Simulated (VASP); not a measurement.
**HgBr (space group I4/mmm): computed properties**

All values below come from PBEsol GGA, VASP's PBE PAW potentials (set 64) (plane waves; VASP).

space group: I4/mmm (139)
cell: a = b = 4.601 Å, c = 11.228 Å, α = β = γ = 90.00°
volume per atom: 29.71 Å³/atom
band gap (over mesh and band path): 1.76 eV
smallest direct gap (over mesh and band path): 2.50 eV
band-edge character without spin-orbit coupling: indirect, S0-Γ at 0.33 to Γ-M at 0.67
band gap with spin-orbit coupling: 1.74 eV
density: 7.84 g/cm³
optical Γ-point spectrum: 31 (×2), 41 (×2), 87 (×2), 123, 155, 208 cm⁻¹

```cif
data_Br4Hg4
_chemical_formula_sum 'Hg4 Br4'
_space_group_name_H-M_alt 'I4/mmm'
_space_group_IT_number 139
_space_group_name_Hall '-I 4 2'
_cell_length_a 4.60080
_cell_length_b 4.60080
_cell_length_c 11.22758
_cell_angle_alpha 90.000
_cell_angle_beta 90.000
_cell_angle_gamma 90.000
loop_
_atom_site_label
_atom_site_type_symbol
_atom_site_symmetry_multiplicity
_atom_site_Wyckoff_symbol
_atom_site_fract_x
_atom_site_fract_y
_atom_site_fract_z
_atom_site_occupancy
Hg1 Hg 4 e 0.00000 0.00000 0.11546 1
Br1 Br 4 e 0.00000 0.00000 0.34490 1
```
(The calculation used a cell of 4 atoms; values per cell refer to that cell.)

Without a dispersion term in the relaxation, distances and binding between the weakly bound layers, chains or molecules are unreliable, and so is what depends on them. Unless said otherwise, spin-orbit coupling is left out, though it shifts the bands of the heavy elements here.

The structure comes from a computed database's HgBr entry (I4/mmm); how it stands against other phases isn't given here. It was relaxed first, which changed the volume by -6 %. Symmetry was kept, so distortions that lower it aren't found.
